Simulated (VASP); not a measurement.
A neutral Mo vacancy in Mo (bcc) against the size of the supercell and its k-mesh, ions relaxed at a fixed lattice constant. The reservoir is the same cell's perfect crystal. Level of theory: PBE GGA, VASP's PBE PAW potentials (set 64) (plane waves; VASP).

Cells with an even electron count and no magnetic element ran without spin.

```tsv
perfect cell and k-mesh	host energy (eV/atom)	formation energy (eV)
8 atoms, 1×1×1	-9.6528	-2.34
8 atoms, 6×6×6	-10.9643	3.60
16 atoms, 1×1×1	-10.4371	-0.29
16 atoms, 4×4×4	-10.9400	3.00
27 atoms, 1×1×1	-10.3782	-0.21
27 atoms, 4×4×4	-10.9652	3.27
54 atoms, 1×1×1	-10.8446	4.06
64 atoms, 1×1×1	-10.9145	2.93
64 atoms, 3×3×3	-10.9652	3.20
125 atoms, 1×1×1	-10.9715	0.39
```

The values span 6.40 eV, mostly because one k-point (1×1×1) samples a metal far too coarsely: the negative formation energies are artefacts of this, not a sign that vacancies form spontaneously. Of the rows with more than one k-point, 64 atoms with 3×3×3 has the largest cell, so its vacancies are the farthest apart. Its k-points are as dense as those of 8 atoms with 6×6×6 and 27 atoms with 4×4×4.

Runs of the series that failed, ran out of time, didn't relax or are held back are left out.

The cell is a supercell, built from Mo (bcc). VASP warned that the highest band is occupied, so more bands are needed, and the formation energies aren't shown to be converged in the number of bands.
